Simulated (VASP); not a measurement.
## In2SbN: single point with r2SCAN

Crystal: In2SbN.

```
CELL_PARAMETERS angstrom
3.92272 0.00000 0.00000
-1.96136 3.39718 0.00000
0.00000 0.00000 7.17967
ATOMIC_POSITIONS crystal
N 0.66667 0.33333 0.00055
Sb 0.33333 0.66667 0.47888
In 0.66667 0.33333 0.70067
In 0.33333 0.66667 0.06990
```

The cell was built by a generator and needn't be a form met in nature.

```yaml
Program: VASP 6.6.1
Task: single point
Functional: r2SCAN
Potentials_or_basis: VASP PAW PBE potentials, release 64 (N, Sb, In_d)
Cutoff: 520 eV
k_mesh: 6 × 6 × 4
Occupations: fermi-dirac, width 0.001 eV
Spin: no spin polarisation
```

| Property | Result |
| --- | --- |
| Pressure | 0.1 GPa |
| Largest force | 0.034 eV/Å |
| Band gap on the k mesh | none (metal or under the smearing width) |

Forces on the atoms (eV/Å):
```
N    0.000  0.000  0.021
Sb   0.000  0.000 -0.020
In   0.000  0.000 -0.034
In   0.000  0.000  0.033
```

Levels at points of the mesh, in eV from the Fermi level:
```
           k point  band 15  band 16  band 17  band 18  band 19  band 20  band 21  band 22
(0.00, 0.00, 0.00)    -2.79    -2.79    -2.25     0.85     0.85     2.81     4.86     4.86
(0.50, 0.00, 0.00)    -4.71    -3.77    -3.32    -0.91     0.62     1.21     2.62     3.68
(0.00, 0.00, 0.50)    -2.77    -2.77    -0.91     0.80     0.80     1.84     4.25     5.04
(0.50, 0.00, 0.50)    -3.75    -3.70    -2.79    -1.09    -0.05     0.98     2.17     3.38
```

Run time: 3 min on 1 thread of Intel(R) Xeon(R) 6975P-C (Granite Rapids) (shared host), peak memory 0.25 GiB.

Caveat: the PAW data sets were made with another functional, which shifts forces and pressure a little. The run has no spin-orbit coupling, so splittings on Sb are missing.
